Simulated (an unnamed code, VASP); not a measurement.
# Co (Co(0001)): VASP beside the unnamed code, part 2 of 2

Aim: how closely do two programs agree when they are given the same cell, functional and k mesh?

VASP 6.6.1 and the unnamed code.

So far: Starting point; VASP: single point, PBE.

## (3) the unnamed code: single point, PBE

Level of this step: the unnamed code beside VASP: Kohn-Sham DFT, plane waves, PBE (unnamed code).

The unnamed code runs on its default PAW (the set named soft_2) files.

The same cell, functional, mesh and smearing now go to the unnamed code, which takes its cutoff from its data sets.

Contents of input.yaml:

```yaml
crystal:
  lattice:
    - [2.4892217854, 0.0, 0.0]
    - [1.2446108927, 2.1557293018, 0.0]
    - [0.0, 0.0, 21.0421269404]
  atoms:
    - { symbol: Co, position: [0.66666667, 0.66666667, 0.35642785], spin: 2.0 }
    - { symbol: Co, position: [0.0, 0.0, 0.45214262], spin: 2.0 }
    - { symbol: Co, position: [0.66666667, 0.66666667, 0.5499670084], spin: 2.0 }
    - { symbol: Co, position: [0.0, 0.0, 0.6422816307], spin: 2.0 }
hamiltonian:
  xc: pbe
  pseudopotentials: { kind: paw }
magnetization:
  spin_polarized: true
kpoints:
  mp_grid: { grid: [12, 12, 1] }
scf:
  occupations: { method: methfessel_paxton, width: 0.15 }
  n_extra_bands: 11
efield:
  axis: 3
  dipole_correction: true
  ramp_width: 0.04
output:
  forces: true
  eigenvalues: true
```

Command:

```bash
$ dft run input.yaml --threads 8 --pin off --max-ram 18432MiB --backend cpu --events-out ev --progress --plain --runs-dir out
```

Numbers of over 12 decimals in the logs are rounded to 6 here.

What it wrote:

```text
Warning: the band count 45 (scf.n_extra_bands) hosts the net moment |M| = 8.0000 μB (N_el = 68) but caps the reachable moment at 2·n_bands − N_el = 22.0000 μB, below the 46 bands that the automatic rule leaves for it — a moment growing past the seed, or the majority channel's smearing tail, pins there with fewer empty majority states than that count leaves; raise or omit scf.n_extra_bands unless the cap is intended
scf.n_extra_bands = 11 over 34 filled bands (N_el = 68.0): the run solves 45 bands
Engine: dft, aarch64-unknown-linux-gnu
Pseudopotentials: kind: paw
Pseudopotential: Co, paw, valence charge 17, recommended cutoff 420 eV (normal), Co.paw
Functional definition: PBE
  parameter kappa = 0.804
  parameter beta = 0.066725
  exchange = pbe_x(kappa = kappa, mu = beta*pi^2/3)
  correlation = pbe_c(beta = beta)
Crystal: 4 atoms, lattice volume = 112.914 Å³
Basis set: ecut = 420 eV, 2105 PW (Γ), exchange–correlation on 36×36×288 points (8 copies of the dense FFT grid, shifted against one another)
Bands: 45, of which v1, the nominal top of the filled ones, is band 34 counted from 1 (33 counted from 0)
Symmetry: 6 space group operations
k-points: 19 of 144 (time reversal used)
Non-local potential: Co, projectors of the file, l = 0: 3, l = 1: 2, l = 2: 3, l = 3: 1
PAW form: soft (Blöchl's): semilocal exchange-correlation on the pseudo side does not see the compensation charge
PAW one-centre angular grid: Co, 590 points (default); XC on 64 Gauss nodes
Initial density: superposition of atomic densities (neutral atoms: chi_scale 0, normalization atom)
Starting moments: Σ|m| = 8 μB on 4 of 4 sites
Initial wavefunctions: pseudopotential atomic-orbital guess
Functional: x = pbe(κ = 0.804, μ = 0.219515), c = pbe(β = 0.066725)
SCF iter   1: F=—  HF=-20501.374022 eV  |F-HF|=—  |Δ(HF+E_count)|=         —  Δρ=4.30e-2 (↑2.18e-2 ↓4.30e-2)  dr2=5.87e0  dr2_m=2.87e-1  M=7.258 μB ∫|m|=7.504 μB  β_m=1.00  ethr=3.10e-3  p=-0.000 e·Å  D=-3.98e-6 V/Å  ΔV_dip=0.00 eV  dr2_dipole=3.87e-3  V_vac-E_F(+/−)=7.45/7.45 eV  ⟨swp⟩=10.8  Hψ=8975  notcnv=0  defer=13
Mixer restart at iter 1: flushing history
efield: sawtooth ramp at fractional position 0.9794 (placed from the atoms, in the widest stretch of the axis that holds none; the zero of the levels goes with the place), width 0.0400; the density the first Hamiltonian is built on has a dipole p = -0.000 e·Å; the dipole correction subtracts the counter field D = -3.98e-6 V/Å, which shifts the + side's vacuum level by +0.00 eV against the − side's; the planar-averaged density in the ramp window peaks in size at 8.1e-6 e/Å³
preconditioner: auto → LDOS  [metal: Δε(μ)=0.029 eV  Ē_g=7.162 eV  σ=0.150 eV  W_gap=0.11  n_scr=16 (ndim 8)  ℏωp=21.0 eV  f_vac=0.549  D(μ)=3.34/eV (n_scr^D=14)]
spin=Collinear: LDOS preconditioning applied to the charge; magnetization (m = ρ↑ − ρ↓) channel mixes plain (no charge-response kernel on spin).
SCF iter   2: F=—  HF=-20500.666766 eV  |F-HF|=—  |Δ(HF+E_count)|=   7.07e-1  Δρ=1.36e-2 (↑1.36e-2 ↓7.56e-3)  dr2=5.72e-1  dr2_m=6.84e-2  M=7.155 μB ∫|m|=7.721 μB  β_m=0.32  ethr=3.10e-3  p=0.001 e·Å  D=1.68e-3 V/Å  ΔV_dip=-0.04 eV  dr2_dipole=7.75e-5  V_vac-E_F(+/−)=6.61/6.65 eV  ⟨swp⟩=2.4  Hψ=2991  notcnv=0  defer=121
density mixer auto → msr1: a metal under ldos (density of states about μ 2.84 of a free-electron gas's, 16 screened modes)
SCF iter   3: F=—  HF=-20501.846466 eV  |F-HF|=—  |Δ(HF+E_count)|=    1.18e0  Δρ=7.22e-3 (↑7.22e-3 ↓6.39e-3)  dr2=1.36e-1  dr2_m=3.22e-2  M=7.091 μB ∫|m|=7.690 μB  β_m=0.46  ethr=8.41e-4  p=0.001 e·Å  D=2.14e-3 V/Å  ΔV_dip=-0.04 eV  dr2_dipole=1.78e-5  V_vac-E_F(+/−)=6.03/6.08 eV  ⟨swp⟩=2.2  Hψ=2695  notcnv=0  defer=122
SCF iter   4: F=—  HF=-20502.873532 eV  |F-HF|=—  |Δ(HF+E_count)|=    1.03e0  Δρ=5.74e-3 (↑3.91e-3 ↓5.74e-3)  dr2=5.94e-2  dr2_m=1.08e-2  M=6.980 μB ∫|m|=7.600 μB  β_m=0.66  ethr=1.99e-4  p=0.001 e·Å  D=1.50e-3 V/Å  ΔV_dip=-0.03 eV  dr2_dipole=1.84e-4  V_vac-E_F(+/−)=5.40/5.43 eV  ⟨swp⟩=2.4  Hψ=2991  notcnv=0  defer=124
SCF iter   5: F=—  HF=-20503.154931 eV  |F-HF|=—  |Δ(HF+E_count)|=   2.81e-1  Δρ=3.23e-3 (↑1.42e-3 ↓3.23e-3)  dr2=1.44e-2  dr2_m=2.98e-3  M=6.882 μB ∫|m|=7.502 μB  β_m=0.83  ethr=8.73e-5  p=0.002 e·Å  D=2.65e-3 V/Å  ΔV_dip=-0.06 eV  dr2_dipole=2.17e-4  V_vac-E_F(+/−)=5.08/5.14 eV  ⟨swp⟩=2.1  Hψ=3377  notcnv=0  defer=130
SCF iter   6: F=—  HF=-20503.186039 eV  |F-HF|=—  |Δ(HF+E_count)|=   3.11e-2  Δρ=2.19e-3 (↑2.19e-3 ↓1.24e-3)  dr2=1.78e-2  dr2_m=6.48e-4  M=6.847 μB ∫|m|=7.483 μB  β_m=0.66  ethr=2.12e-5  p=0.000 e·Å  D=7.60e-4 V/Å  ΔV_dip=-0.02 eV  dr2_dipole=1.25e-3  V_vac-E_F(+/−)=5.00/5.02 eV  ⟨swp⟩=3.0  Hψ=3739  notcnv=0  defer=129
SCF iter   7: F=—  HF=-20503.182732 eV  |F-HF|=—  |Δ(HF+E_count)|=   3.31e-3  Δρ=6.64e-4 (↑5.06e-4 ↓6.64e-4)  dr2=9.34e-4  dr2_m=8.78e-5  M=6.829 μB ∫|m|=7.471 μB  β_m=0.61  ethr=2.12e-5  p=0.002 e·Å  D=2.61e-3 V/Å  ΔV_dip=-0.06 eV  dr2_dipole=5.01e-5  V_vac-E_F(+/−)=4.97/5.03 eV  ⟨swp⟩=2.2  Hψ=2625  notcnv=0  defer=129
SCF iter   8: F=—  HF=-20503.182910 eV  |F-HF|=—  |Δ(HF+E_count)|=   1.77e-4  Δρ=2.20e-4 (↑2.02e-4 ↓2.20e-4)  dr2=3.27e-5  dr2_m=3.69e-5  M=6.822 μB ∫|m|=7.469 μB  β_m=0.80  ethr=1.37e-6  p=0.001 e·Å  D=2.39e-3 V/Å  ΔV_dip=-0.05 eV  dr2_dipole=2.78e-6  V_vac-E_F(+/−)=4.95/5.00 eV  ⟨swp⟩=2.8  Hψ=2901  notcnv=0  defer=130
SCF iter   9: F=—  HF=-20503.164688 eV  |F-HF|=—  |Δ(HF+E_count)|=         —  Δρ=1.17e-3 (↑6.53e-4 ↓1.17e-3)  dr2=8.04e-4  dr2_m=6.65e-4  M=6.857 μB ∫|m|=7.500 μB  β_m=0.80  ethr=4.80e-8  p=0.002 e·Å  D=2.54e-3 V/Å  ΔV_dip=-0.05 eV  dr2_dipole=1.39e-5  V_vac-E_F(+/−)=4.93/4.99 eV  ⟨swp⟩=2.9  Hψ=3390  notcnv=0  defer=130
[...]
iteration 9: the input's own smearing fills from here on; a Gaussian of 0.15 eV has filled iterations ahead of it
[...]
SCF iter  16: F=—  HF=-20503.164743 eV  |F-HF|=—  |Δ(HF+E_count)|=   3.00e-8  S|Δr|=    0.00e0  Δρ=1.61e-5 (↑7.62e-6 ↓1.61e-5)  dr2=3.12e-7  dr2_m=4.91e-8  M=6.863 μB ∫|m|=7.510 μB  β_m=0.61  ethr=1.98e-9  p=0.002 e·Å  D=2.73e-3 V/Å  ΔV_dip=-0.06 eV  dr2_dipole=1.47e-9  V_vac-E_F(+/−)=4.93/4.99 eV  ⟨swp⟩=2.5  Hψ=2695  notcnv=0  defer=130
SCF iter  17: F=—  HF=-20503.164743 eV  |F-HF|=—  |Δ(HF+E_count)|=   1.51e-8  S|Δr|=    0.00e0  Δρ=8.85e-6 (↑2.50e-6 ↓8.85e-6)  dr2=1.35e-7  dr2_m=1.25e-8  M=6.863 μB ∫|m|=7.510 μB  β_m=0.50  ethr=4.59e-10  p=0.002 e·Å  D=2.72e-3 V/Å  ΔV_dip=-0.06 eV  dr2_dipole=1.98e-9  V_vac-E_F(+/−)=4.93/4.99 eV  ⟨swp⟩=2.1  Hψ=2245  notcnv=0  defer=130
iter 18 met the thresholds in force, and the SCF goes on: an eigenvalue changes by 7.87 meV, over its tolerance of 0.50 meV (output.eigenvalues, Limitations)
SCF iter  18: F=-20503.164743 eV  HF=-20503.164743 eV  |F-HF|=5.32e-8  |Δ(HF+E_count)|=   3.06e-8  S|Δr|=    0.00e0  Δρ=2.95e-6 (↑2.08e-6 ↓2.95e-6)  dr2=2.67e-8  dr2_m=3.60e-10  M=6.863 μB ∫|m|=7.510 μB  β_m=0.46  ethr=1.47e-10  p=0.002 e·Å  D=2.72e-3 V/Å  ΔV_dip=-0.06 eV  dr2_dipole=2.23e-10  V_vac-E_F(+/−)=4.93/4.99 eV  ⟨swp⟩=12.7  Hψ=7933  notcnv=0
iter 19 met the thresholds in force, and the SCF goes on: an eigenvalue changes by 6.31 meV, over its tolerance of 0.50 meV (output.eigenvalues, Limitations)
SCF iter  19: F=-20503.164744 eV  HF=-20503.164743 eV  |F-HF|=3.01e-8  |Δ(HF+E_count)|=   4.52e-8  S|Δr|=    0.00e0  Δρ=1.19e-6 (↑1.19e-6 ↓8.98e-7)  dr2=2.44e-9  dr2_m=4.41e-10  M=6.863 μB ∫|m|=7.510 μB  β_m=1.00  ethr=3.93e-11  p=0.002 e·Å  D=2.72e-3 V/Å  ΔV_dip=-0.06 eV  dr2_dipole=8.89e-11  V_vac-E_F(+/−)=4.93/4.99 eV  ⟨swp⟩=4.1  Hψ=5223  notcnv=0
Mixer restart at iter 19: flushing history
SCF iter  20: F=-20503.164736 eV  HF=-20503.164744 eV  |F-HF|=7.19e-6  |Δ(HF+E_count)|=   1.37e-7  S|Δr|=    0.00e0  Δρ=3.76e-5 (↑8.37e-6 ↓3.76e-5)  dr2=6.20e-6  dr2_m=2.27e-7  M=6.863 μB ∫|m|=7.510 μB  β_m=1.00  ethr=3.58e-12  p=0.002 e·Å  D=2.74e-3 V/Å  ΔV_dip=-0.06 eV  dr2_dipole=1.20e-6  V_vac-E_F(+/−)=4.93/4.99 eV  ⟨swp⟩=3.0  Hψ=3544  notcnv=0  κ⁻¹=1.0e0(r=1)
SCF iter  21: F=-20503.164740 eV  HF=-20503.164744 eV  |F-HF|=3.17e-6  |Δ(HF+E_count)|=   7.26e-8  S|Δr|=    0.00e0  Δρ=2.07e-5 (↑4.66e-6 ↓2.07e-5)  dr2=2.41e-6  dr2_m=6.95e-8  M=6.863 μB ∫|m|=7.510 μB  β_m=1.00  ethr=3.58e-12  p=0.002 e·Å  D=2.71e-3 V/Å  ΔV_dip=-0.06 eV  dr2_dipole=8.34e-7  V_vac-E_F(+/−)=4.93/4.99 eV  ⟨swp⟩=2.9  Hψ=3182  notcnv=0  κ⁻¹=4.9e-2(r=2)
SCF iter  22: F=-20503.164743 eV  HF=-20503.164744 eV  |F-HF|=2.59e-8  |Δ(HF+E_count)|=   3.01e-8  S|Δr|=    0.00e0  Δρ=3.86e-6 (↑1.43e-6 ↓3.86e-6)  dr2=2.73e-8  dr2_m=1.74e-9  M=6.863 μB ∫|m|=7.510 μB  ethr=3.58e-12  p=0.002 e·Å  D=2.73e-3 V/Å  ΔV_dip=-0.06 eV  dr2_dipole=1.31e-9  V_vac-E_F(+/−)=4.93/4.99 eV  ⟨swp⟩=4.2  Hψ=5186  notcnv=0
SCF 1 converged in 22 iterations: F = -20503.164743 eV  dr2 = 2.73e-8
  greatest PAW one-centre occupation: 1.001 electrons in one spin orbital (limit 2), on the Co atom at site 3 (counted from 0), in its partial waves of l = 1
this state was not tested for a lower state beside it, because cold or Methfessel-Paxton smearing, or corrected tetrahedra, fill the levels in a way that the test cannot read (fill_not_monotonic; see scf.lower_state_search)
SCF converged after 22 iterations
an eigenvalue changed by more than its tolerance at an iteration that met the thresholds in force, so the SCF went on 2 times, its first undamped step at iteration 19: the last check found none over its tolerance
Magnetization: 6.8630 μB (37.4315 up, 30.5685 down)
Absolute magnetization: 7.5124 μB (∫|ρ↑−ρ↓|, with the PAW one-centre terms)
Spin contamination: 0.1357 ħ² per cell (⟨S²⟩ above its minimum at these occupations)
Per-site moments (μB) at R_I (Å): [(1.811082, 1.020617), (1.768182, 1.020617), (1.758230, 0.996740), (1.792736, 0.996740)]
Free energy (F): -20503.164743 eV
Harris-Foulkes:  -20503.164744 eV  (|F-HF|=2.59e-8)
Internal energy: -20503.168635 eV  (E = F + TS)
E sigma→0 (E₀):  -20503.165716 eV
Entropy (-TS):   0.003892 eV (0.973 meV/atom)
Fermi energy:    4.254503 eV
Step filling:    the computed levels leave a gap of 0.0061 eV = 0.0 smearing widths at the electron count; against every level under it full and every level over it empty, smearing changes F+E_penalty+E_count by -0.193 meV and its σ→0 estimate by -1.166 meV
Dipole field:    D = 0.002790 V/Å  (p = 0.001741 e·Å, saw-weighted, corrected)
Work function:   Φ+ = 4.9338 eV   Φ− = 4.9925 eV
Levels:          The Fermi level and band energies are counted from a zero that moves with the ramp; work functions are not
--- Per-component energies (eV) ---
  E_band       = -1957.273914
  E_kinetic    = 1810.892953
  E_local      = -118744.290058  (includes V_loc(G=0)·N_el)
  E_nonlocal   = 1820.649374
  E_hartree    = 57965.670729
  E_xc         = -633.127667
  E_vxc        = -816.734061  (∫ρ·V_xc dr)
  E_paw        = -6063.499169  (= ΣΔE_a)
  E_vpaw       = -1959.130742  (= ΣTr[D̂ρ^β])
  E_aug_tail   = 0.000348  (compensation charges beyond the density's cutoff)
  E_efield     = 0.000002  (sawtooth field / dipole correction)
  E_vefield    = -0.003389  (∫n·V_field dr)
  E_ewald      = 43340.534852
  E_smearing   = 0.003892  (= −TS)
  E_closure    = -0.000000  (closes the sum)
  Σ components = -20503.164743   (vs F -20503.164743, Δ=0.00e0)
--- Forces (eV/Å), atoms counted from 1 ---
  atom   1  Co     0.00000000     0.00000000     0.39648828
  atom   2  Co    -0.00000000     0.00000000    -0.46211356
  atom   3  Co    -0.00000000     0.00000000     0.02018464
  atom   4  Co     0.00000000    -0.00000000     0.04542065
  max |Σ_I F_I| component: 2.00e-5 eV/Å
--- Band table (eV; the first three rows and the last of 38) ---
  k-point 0 ↑: bands = [... 30 lower, 1.8463, 2.3979, 2.3979, 2.7877, 2.7877, 3.1792, 3.1792, 3.2957, ... 7 higher]
  k-point 1 ↑: bands = [... 30 lower, 1.9403, 2.2999, 2.3660, 2.6527, 2.7654, 2.7968, 3.0402, 3.1783, ... 7 higher]
  k-point 2 ↑: bands = [... 30 lower, 2.0511, 2.1958, 2.2845, 2.4065, 2.7013, 2.7350, 3.1737, 3.3522, ... 7 higher]
  k-point 18 ↓: bands = [... 30 lower, 4.4010, 5.0180, 5.0200, 5.0811, 5.2014, 5.2342, 9.9225, 10.3346, ... 7 higher]
```

Elapsed: 13 s, on 8 threads of Arm Neoverse N1, shared host; peak memory 0.55 GiB; 89 s of CPU time.

## (4) Comparison

Known differences besides the potentials themselves: the data sets hold 68 valence electrons in the unnamed code (default PAW (the set named soft_2) files) and 36 in VASP; the cutoff is 420 eV in the unnamed code and 440 eV in VASP (PREC = Normal); site moments are counted in spheres of each program's own size. Total energies have different zeros and are not compared.

Compared:

| quantity | unnamed code | VASP | difference |
| --- | --- | --- | --- |
| total moment (μB) | 6.86 | 6.80 | +0.07 |
| moment on Co1 (μB) | 1.81 | 1.75 | +0.07 |
| moment on Co4 (μB) | 1.79 | 1.73 | +0.06 |
| moment on Co2 (μB) | 1.77 | 1.70 | +0.06 |
| moment on Co3 (μB) | 1.76 | 1.69 | +0.07 |
| work function, lower of the two faces (eV) | 4.93 | 4.91 | +0.02 |
| work function, higher of the two faces (eV) | 4.99 | 4.97 | +0.02 |

Forces (eV/Å; atoms numbered as in POSCAR):

| atom | unnamed code x, y, z | VASP x, y, z |
| --- | --- | --- |
| Co1 | 0.000, 0.000, 0.396 | 0.000, 0.000, 0.414 |
| Co2 | 0.000, 0.000, -0.462 | 0.000, 0.000, -0.450 |
| Co3 | 0.000, 0.000, 0.020 | 0.000, 0.000, 0.018 |
| Co4 | 0.000, 0.000, 0.045 | 0.000, 0.000, 0.018 |

The forces differ by 10 meV/Å r.m.s., which is 5.7 % of the r.m.s. force of 0.18 eV/Å (both taken over all components, held atoms included). VASP's log warns that it found no field-free region in the vacuum, so its work functions are uncertain.

## (5) Outcome

```
r.m.s. force difference (single point, PBE) : 10 meV/Å
```

**Reading.** The r.m.s. force difference is 10 meV/Å (single point, PBE), within the 12 meV/Å picked in this series as the mark of a large difference. Such differences can come from data sets, numerical settings and the points named under the comparisons, not from the functional's error against experiment.

[Lines on the potential files, build, host, timing and source positions are cut from VASP's logs without a mark.]

[Logs are printed without paths, hosts, clocks, repeated set-up lines and the standing remarks that a program may print on its own settings, such as how far it seeks lower states.]

[Hosts, paths, dates, database ids (printed as entryN), source tags and the programs' standing remarks are cut or masked in the printed files.]
